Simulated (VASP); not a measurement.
Wanted: the native input for a VASP 6.6.1 run.

* Task: single point
* Functional: PBE
* Potentials or basis: VASP PAW PBE potentials, release 64 (Si)
* Cutoff: 520 eV
* k mesh: 9 × 9 × 9
* Occupations: fermi-dirac, width 0.05 eV
* Spin: no spin polarisation
* Dipole correction: no
* Further INCAR settings: ALGO = Normal; EDIFF = 1e-07; NBANDS = 11

The structure of Si lies in POSCAR:

```
Si
1.0
    0.0000000000      2.7354874692      2.7354874692
    2.7354874692      0.0000000000      2.7354874692
    2.7354874692      2.7354874692      0.0000000000
Si
2
Direct
    0.5000000000      0.5000000000      0.5000000000
    0.7500000000      0.7500000000      0.7500000000
```

The input as run:

INCAR

```
SYSTEM = Si
PREC = Accurate
ENCUT = 520
EDIFF = 1E-7
ISMEAR = -1
SIGMA = 0.05
LREAL = .False.
LASPH = .True.
NELM = 60
ALGO = Normal
ISIF = 2
LWAVE = .False.
LCHARG = .False.
GGA = PE
NBANDS = 11
```

KPOINTS

```
regular mesh
0
Gamma
  9 9 9
  0 0 0
```

Potentials or basis: VASP PAW PBE potentials, release 64 (Si).

Run with:

```sh
$ cat potpaw_PBE.64/Si/POTCAR > POTCAR
$ mpirun -np 1 vasp_std > vasp.out
```

It gave:

```yaml
Pressure: -0.1 GPa
Band_gap_on_the_k_mesh: 0.63 eV, indirect (least direct gap 2.56 eV)
```

Caveat: an odd mesh through Γ misses points on the zone boundary, where band edges often lie.

It took 9.9 s on 1 thread of Intel(R) Xeon(R) Platinum 8488C (Sapphire Rapids), on a shared host, peak memory 0.15 GiB.
